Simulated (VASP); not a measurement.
# CuS (F-43m) in VASP: a series of runs

CuS is run at these levels: PBEsol; tasks: single point.

Program: VASP 6.6.1. These are calculated values, not measurements. Logs are shortened: lines on timing, memory, paths and dates and some standing lists are left out, and cuts for length are marked.

## 1. The cell of the first run

It takes space group F-43m (No. 216, cubic). Conventional cell: a = 5.192 Å, b = 5.192 Å, c = 5.192 Å, α = 90.00°, β = 90.00°, γ = 90.00°. Within 3.0 Å of Cu (site symmetry -43m) lie 4 S at 2.25 Å. S (site symmetry -43m) has 4 Cu at 2.25 Å within 3.0 Å.

## 2. Single point, PBEsol, collinear spin (17.49 Å³/atom)

Input file INCAR:

```
SYSTEM = CuS
PREC = Accurate ; ENCUT = 520
EDIFF = 1E-6 ; ISMEAR = 0
SIGMA = 0.05 ; LREAL = .False.
LASPH = .True. ; NELM = 150
ALGO = Normal ; ISIF = 2
LWAVE = .False. ; LCHARG = .False.
ISPIN = 2 ; MAGMOM = 0.05 0
LORBIT = 11 ; LMAXMIX = 4
GGA = PS ; NBANDS = 20
```

Input file KPOINTS:

```
regular mesh
0
Gamma
  10 10 10
  0 0 0
```

Input file POSCAR:

```
CuS
1.0
    0.0000000000      2.5958248446      2.5958248446
    2.5958248446      0.0000000000      2.5958248446
    2.5958248446      2.5958248446      0.0000000000
Cu S
1 1
Direct
    0.0000000000      0.0000000000      0.0000000000
    0.2500000000      0.2500000000      0.2500000000
```

Potentials or basis: VASP PAW PBE potentials, release 64 (Cu, S).

Started as:

```bash
$ cat potpaw_PBE.64/Cu/POTCAR potpaw_PBE.64/S/POTCAR > POTCAR
$ mpirun -np 1 vasp_std > vasp.out
```

OUTCAR:

```text
SYSTEM = CuS
   PREC = Accurate
   ENCUT = 520
   EDIFF = 1E-6
   ISMEAR = 0
   LREAL = .False.
   LASPH = .True.
   NELM = 150
   ISIF = 2
   ISPIN = 2
   LORBIT = 11
   GGA = PS

 ion  position               nearest neighbor table
   1  0.000  0.000  0.000-   2 2.25   2 2.25   2 2.25   2 2.25
   2  0.250  0.250  0.250-   1 2.25   1 2.25   1 2.25   1 2.25

  LATTYP: Found a face centered cubic cell.
 ALAT       =     5.1916496892

  Lattice vectors:

 A1 = (   0.0000000000,   2.5958248446,   2.5958248446)
 A2 = (   2.5958248446,   0.0000000000,   2.5958248446)
 A3 = (   2.5958248446,   2.5958248446,   0.0000000000)

Analysis of symmetry for initial positions (statically):
=====================================================================
 Subroutine PRICEL returns:
 Original cell was already a primitive cell.

 Routine SETGRP: Setting up the symmetry group for a
 face centered cubic supercell.

 Subroutine GETGRP returns: Found 24 space group operations
 (whereof 24 operations were pure point group operations)
 out of a pool of 48 trial point group operations.

The static configuration has the point symmetry T_d .

Analysis of symmetry for dynamics (positions and initial velocities):
=====================================================================
 Subroutine PRICEL returns:
 Original cell was already a primitive cell.

 Routine SETGRP: Setting up the symmetry group for a
 face centered cubic supercell.

 Subroutine GETGRP returns: Found 24 space group operations
 (whereof 24 operations were pure point group operations)
 out of a pool of 48 trial point group operations.

The dynamic configuration has the point symmetry T_d .

Analysis of structural, dynamic, and magnetic symmetry:
=====================================================================
 Subroutine PRICEL returns:
 Original cell was already a primitive cell.

 Routine SETGRP: Setting up the symmetry group for a
 face centered cubic supercell.

 Subroutine GETGRP returns: Found 24 space group operations
 (whereof 24 operations were pure point group operations)
 out of a pool of 48 trial point group operations.

The overall configuration has the point symmetry T_d .

 Subroutine INISYM returns: Found 24 space group operations
 (whereof 24 operations are pure point group operations),
 and found     1 'primitive' translations

----------------------------------------------------------------------------------------

                                     Primitive cell

  volume of cell :      34.9829

  direct lattice vectors                    reciprocal lattice vectors
     0.000000000  2.595824845  2.595824845    -0.192617002  0.192617002  0.192617002
     2.595824845  0.000000000  2.595824845     0.192617002 -0.192617002  0.192617002
     2.595824845  2.595824845  0.000000000     0.192617002  0.192617002 -0.192617002

  length of vectors
     3.671050701  3.671050701  3.671050701     0.333622434  0.333622434  0.333622434

  position of ions in fractional coordinates (direct lattice)
     0.000000000  0.000000000  0.000000000
     0.250000000  0.250000000  0.250000000

  ion indices of the primitive-cell ions
   primitive index   ion index
                 1           1
                 2           2

----------------------------------------------------------------------------------------

 KPOINTS: regular mesh

Automatic generation of k-mesh.
 Grid dimensions read from file:
 generate k-points for:   10   10   10

 Generating k-lattice:

  Cartesian coordinates                     Fractional coordinates (reciprocal lattice)
    -0.019261700  0.019261700  0.019261700     0.100000000  0.000000000  0.000000000
     0.019261700 -0.019261700  0.019261700     0.000000000  0.100000000  0.000000000
     0.019261700  0.019261700 -0.019261700     0.000000000  0.000000000  0.100000000

  Length of vectors
     0.033362243  0.033362243  0.033362243

  Shift w.r.t. Gamma in fractional coordinates (k-lattice)
     0.000000000  0.000000000  0.000000000

 Subroutine IBZKPT returns following result:
 ===========================================

 Found     47 irreducible k-points:

 Following reciprocal coordinates:
            Coordinates               Weight
  0.000000  0.000000  0.000000      1.000000
  0.100000  0.000000  0.000000      8.000000
  0.200000  0.000000  0.000000      8.000000
  0.300000  0.000000  0.000000      8.000000
  0.400000  0.000000  0.000000      8.000000
  0.500000  0.000000  0.000000      4.000000
[... 16 lines left out ...]
  0.300000  0.300000  0.000000      6.000000
  0.400000  0.300000  0.000000     24.000000
 [... further k-points ...]
   k-points           NKPTS =     47   k-points in BZ     NKDIM =     47   number of bands    NBANDS=     20
   number of dos      NEDOS =    301   number of ions     NIONS =      2
   total plane-waves  NPLWV =  21952
   dimension x,y,z NGX =    28 NGY =   28 NGZ =   28
   dimension x,y,z NGXF=    56 NGYF=   56 NGZF=   56
   ions per type =               1   1
   NGX,Y,Z   is equivalent  to a cutoff of  12.68, 12.68, 12.68 a.u.
   NGXF,Y,Z  is equivalent  to a cutoff of  25.36, 25.36, 25.36 a.u.
 SYSTEM =  CuS
   PREC   = accura    normal or accurate (medium, high low for compatibility)
   ISTART =      0    job   : 0-new  1-cont  2-samecut
   ICHARG =      2    charge: 1-file 2-atom 10-const
   ISPIN  =      2    spin polarized calculation?
   LNONCOLLINEAR =      F non collinear calculations
   LSORBIT =      F    spin-orbit coupling
   LASPH  =      T    aspherical Exc in radial PAW
   ENCUT  =  520.0 eV  38.22 Ry    6.18 a.u.   6.83  6.83  6.83*2*pi/ulx,y,z
   NELM   =    150;   NELMIN=  2; NELMDL= -5     # of ELM steps
   EDIFF  = 0.1E-05   stopping-criterion for ELM
   LREAL  =      F    real-space projection
   EDIFFG = 0.1E-04   stopping-criterion for IOM
   NSW    =      0    number of steps for IOM
   IBRION =     -1    ionic relax: 0-MD 1-quasi-New 2-CG
   NFREE  =      0    steps in history (QN), initial steepest desc. (CG)
   ISIF   =      2    stress and relaxation
   ISYM   =      2    0-nonsym 1-usesym 2-fastsym
   POTIM  = 0.5000    time-step for ionic-motion
   TEBEG  =    0.0;   TEEND  =   0.0 temperature during run
   PSTRESS=    0.0 pullay stress
   NELECT =      17.0000    total number of electrons
   NUPDOWN=      -1.0000    fix difference up-down
   EMIN   =  10.00;   EMAX   =-10.00  energy-range for DOS
   EFERMI =   0.00;   METHOD = LEGACY
   ISMEAR =     0;   SIGMA  =   0.05  broadening in eV -4-tet -1-fermi 0-gaus
   EFERMI_NEDOS =   21; number of points for ismear=-14 and -15
   IALGO  =     38    algorithm
   IMIX   =      4    mixing-type and parameters
     AMIX     =   0.40;   BMIX     =  1.00
     AMIX_MAG =   1.60;   BMIX_MAG =  1.00
  volume/ion in A,a.u.               =      17.49       118.04
  Fermi-wavevector in a.u.,A,eV,Ry     =   1.287081  2.432230 22.539092  1.656577
  Thomas-Fermi vector in A             =   2.419116
   LORBIT       =     11    0 simple, 1 ext, 2 COOP (PROOUT), +10 PAW based schemes
   GGA     = PS    functional components
   LHFCALC =     F    Hartree Fock is set to
   AEXX    =    0.0000 exact exchange contribution
   IVDW    =     0    specifies the selected vdW correction
   LEPSILON=     F    determine dielectric tensor
   LRPA    =     F    only Hartree local field effects (RPA)
 spin polarized calculation
 Gauss-broadening in eV      SIGMA  =   0.05
  energy-cutoff  :      520.00
  volume of cell :       34.98
 maximum number of plane-waves:       960
   NGX = 13   NGY = 13   NGZ = 13

 number of electron      16.9999993 magnetization       0.0004352

 number of electron      16.9999993 magnetization      -0.0002305

 Free energy of the ion-electron system (eV)
  ---------------------------------------------------
  ext. energy  EPLUGINS =         0.00000000
  ---------------------------------------------------
  free energy    TOTEN  =        -9.10456627 eV

  energy without entropy =       -9.10310942  energy(sigma->0) =       -9.10383785

 E-fermi :   4.2708     XC(G=0): -10.4117

 val. band max:        4.2562486497   @ k =   0.5000   0.1000   0.0000
 cond. band min:       4.2973631876   @ k =   0.4000   0.1000   0.0000
 fundamental gap:      0.0411145380
 Fermi energy:         4.2708283492

 spin component 1

 k-point     1 :       0.0000    0.0000    0.0000
  band No.  band energies     occupation
      1      -9.4836      1.00000
      2       0.1121      1.00000
      3       0.1121      1.00000
      4       0.1121      1.00000
      5       1.7043      1.00000
      6       1.7043      1.00000
[... 12 lines left out ...]
     19      19.8829      0.00000
     20      23.3026      0.00000

 k-point     2 :       0.1000    0.0000    0.0000
  band No.  band energies     occupation
      1      -9.3964      1.00000
      2       0.0061      1.00000
      3       0.1350      1.00000
      4       0.1350      1.00000
      5       1.6984      1.00000
      6       1.6984      1.00000
[... 12 lines left out ...]
     19      20.8257      0.00000
     20      24.4366      0.00000

 k-point     3 :       0.2000    0.0000    0.0000
  band No.  band energies     occupation
      1      -9.1542      1.00000
      2      -0.2875      1.00000
      3       0.1922      1.00000
      4       0.1922      1.00000
      5       1.6927      1.00000
      6       1.6927      1.00000
[... 12 lines left out ...]
     19      22.7758      0.00000
     20      26.6733      0.00000

 k-point     4 :       0.3000    0.0000    0.0000
  band No.  band energies     occupation
      1      -8.8213      1.00000
      2      -0.7005      1.00000
      3       0.2556      1.00000
      4       0.2556      1.00000
      5       1.7098      1.00000
      6       1.7098      1.00000
[... 429 lines left out ...]
 k-point    23 :       0.3000    0.3000    0.0000
  band No.  band energies     occupation
      1      -8.5997      1.00000
      2      -0.8178      1.00000
      3       0.3970      1.00000
      4       0.3970      1.00000
      5       1.5129      1.00000
      6       1.8289      1.00000
[... 12 lines left out ...]
     19      23.9065      0.00000
     20      24.9688      0.00000

 k-point    24 :       0.4000    0.3000    0.0000
  band No.  band energies     occupation
      1      -8.3590      1.00000
      2      -0.9872      1.00000
      3       0.4277      1.00000
      4       0.4810      1.00000
      5       1.5434      1.00000
      6       1.8468      1.00000
[... 12 lines left out ...]
     19      25.0175      0.00000
     20      25.3250      0.00000

 [... further k-points ...]

 spin component 2

 k-point     1 :       0.0000    0.0000    0.0000
  band No.  band energies     occupation
      1      -9.4836      1.00000
      2       0.1119      1.00000
      3       0.1119      1.00000
      4       0.1119      1.00000
      5       1.7042      1.00000
      6       1.7042      1.00000
[... 12 lines left out ...]
     19      19.8829      0.00000
     20      23.3025      0.00000

 k-point     2 :       0.1000    0.0000    0.0000
  band No.  band energies     occupation
      1      -9.3963      1.00000
      2       0.0060      1.00000
      3       0.1348      1.00000
      4       0.1348      1.00000
      5       1.6984      1.00000
      6       1.6984      1.00000
[... 12 lines left out ...]
     19      20.8256      0.00000
     20      24.4365      0.00000

 k-point     3 :       0.2000    0.0000    0.0000
  band No.  band energies     occupation
      1      -9.1542      1.00000
      2      -0.2876      1.00000
      3       0.1921      1.00000
      4       0.1921      1.00000
      5       1.6926      1.00000
      6       1.6926      1.00000
[... 12 lines left out ...]
     19      22.7757      0.00000
     20      26.6732      0.00000

 k-point     4 :       0.3000    0.0000    0.0000
  band No.  band energies     occupation
      1      -8.8213      1.00000
      2      -0.7005      1.00000
      3       0.2555      1.00000
      4       0.2555      1.00000
      5       1.7097      1.00000
      6       1.7097      1.00000
[... 429 lines left out ...]
 k-point    23 :       0.3000    0.3000    0.0000
  band No.  band energies     occupation
      1      -8.5997      1.00000
      2      -0.8178      1.00000
      3       0.3969      1.00000
      4       0.3969      1.00000
      5       1.5128      1.00000
      6       1.8288      1.00000
[... 12 lines left out ...]
     19      23.9064      0.00000
     20      24.9688      0.00000

 k-point    24 :       0.4000    0.3000    0.0000
  band No.  band energies     occupation
      1      -8.3590      1.00000
      2      -0.9872      1.00000
      3       0.4276      1.00000
      4       0.4809      1.00000
      5       1.5433      1.00000
      6       1.8467      1.00000
[... 12 lines left out ...]
     19      25.0175      0.00000
     20      25.3249      0.00000

 [... further k-points ...]

------------------------ aborting loop because EDIFF is reached ----------------------------------------

  FORCE on cell =-STRESS in cart. coord.  units (eV):
  Direction    XX          YY          ZZ          XY          YZ          ZX
  --------------------------------------------------------------------------------------
  -------------------------------------------------------------------------------------
  Total       -0.7516919     -0.7516919     -0.7516919      0.0000000     -0.0000000     -0.0000000
  in kB      -34.4266133    -34.4266133    -34.4266133      0.0000000     -0.0000000     -0.0000000
  external PRESSURE =     -34.4266133 kB  Pullay stress =       0.0000000 kB

 VOLUME and BASIS-vectors are now :
 -----------------------------------------------------------------------------
  energy-cutoff  :      520.00
  volume of cell :       34.98
      direct lattice vectors                 reciprocal lattice vectors
     0.000000000  2.595824845  2.595824845    -0.192617002  0.192617002  0.192617002
     2.595824845  0.000000000  2.595824845     0.192617002 -0.192617002  0.192617002
     2.595824845  2.595824845  0.000000000     0.192617002  0.192617002 -0.192617002

 POSITION                                       TOTAL-FORCE (eV/Angst)
 -----------------------------------------------------------------------------------
      0.00000      0.00000      0.00000         0.000000      0.000000      0.000000
      1.29791      1.29791      1.29791        -0.000000     -0.000000     -0.000000
 -----------------------------------------------------------------------------------
    total drift:                                0.000002      0.000002      0.000002

  FREE ENERGIE OF THE ION-ELECTRON SYSTEM (eV)
  ---------------------------------------------------
  free  energy   TOTEN  =        -9.1045662701 eV

  energy  without entropy=       -9.1031094220  energy(sigma->0) =       -9.10383785

 total charge

# of ion       s       p       d       tot
------------------------------------------
    1        0.437   0.441   9.131  10.008
    2        1.327   2.325   0.000   3.652
--------------------------------------------------
tot          1.764   2.766   9.131  13.660

 magnetization (x)

# of ion       s       p       d       tot
------------------------------------------
    1       -0.000  -0.000  -0.000  -0.000
    2       -0.000  -0.000   0.000  -0.000
--------------------------------------------------
tot         -0.000  -0.000  -0.000  -0.000
```

Wall time 27 s (1 thread of Intel Xeon 8481C, shared host); peak memory 0.2 GiB.

What came out:

| Quantity | Value |
| --- | --- |
| Free energy | -9.1046 eV |
| Pressure | -3.4 GPa |
| Net moment | 0.00 μB per cell |
| Valence electrons inside the program's atomic spheres | Cu 10.01; S 3.65 |

Caveat: the cell stands under tension; the PAW data sets were made with another functional, which shifts forces and pressure a little. With open d or f shells a metallic result of PBEsol can be an artefact of self-interaction; +U or a hybrid may open a gap.

## 3. Single point, PBEsol, collinear spin (17.93 Å³/atom)

This run uses another cell than the first one, of 17.93 Å³/atom.

Input file INCAR:

```
  PREC = Accurate
  ENCUT = 520
  EDIFF = 1E-6
  ISMEAR = 0
  SIGMA = 0.05
  LREAL = F
  LASPH = T
  NELM = 150
  ALGO = Normal
  ISIF = 2
  LWAVE = F
  LCHARG = F
  ISPIN = 2
  MAGMOM = 0.05 0
  LORBIT = 11
  LMAXMIX = 4
  GGA = PS
  NBANDS = 20
```

Input file KPOINTS:

```
regular mesh
0
Gamma
  10 10 10
```

Input file POSCAR:

```
CuS
1.0
    0.0000000000      2.6172065432      2.6172065432
    2.6172065432      0.0000000000      2.6172065432
    2.6172065432      2.6172065432      0.0000000000
Cu S
1 1
Direct
    0.0000000000      0.0000000000      0.0000000000
    0.2500000000      0.2500000000      0.2500000000
```

Potentials or basis: VASP PAW PBE potentials, release 64 (Cu, S).

Started as:

```bash
$ cat potpaw_PBE.64/Cu/POTCAR potpaw_PBE.64/S/POTCAR > POTCAR
$ mpirun -np 1 vasp_std > vasp.out
```

It took 29 s on 1 thread of Intel Xeon 8481C, shared host; peak memory 0.2 GiB.

Results (log left out):

| Item | Value |
| --- | --- |
| Free energy | -9.0821 eV |
| Pressure | -5.3 GPa |
| Net moment | 0.00 μB per cell |
| Valence electrons inside the program's atomic spheres | Cu 9.98; S 3.64 |

Levels at points of the mesh, in eV from the Fermi level:
Spin up:
| k point | band 7 | band 8 | band 9 | band 10 | band 11 | band 12 |
| --- | --- | --- | --- | --- | --- | --- |
| (0.00, 0.00, 0.00) | 1.23 | 1.23 | 1.23 | 3.25 | 7.25 | 7.25 |
| (0.50, 0.00, 0.00) | -2.29 | 0.15 | 0.15 | 4.50 | 7.76 | 7.76 |
| (0.50, 0.50, 0.00) | -2.09 | -1.42 | -1.42 | 4.11 | 5.21 | 12.06 |
Spin down:
```
           k point  band 7  band 8  band 9  band 10  band 11  band 12
(0.00, 0.00, 0.00)    1.23    1.23    1.23     3.25     7.25     7.25
(0.50, 0.00, 0.00)   -2.29    0.15    0.15     4.50     7.76     7.76
(0.50, 0.50, 0.00)   -2.09   -1.42   -1.42     4.11     5.21    12.06
```

Caveat: the cell stands under tension; the PAW data sets were made with another functional, which shifts forces and pressure a little. With open d or f shells a metallic result of PBEsol can be an artefact of self-interaction; +U or a hybrid may open a gap.

(Part 1 of 2 ends here.)
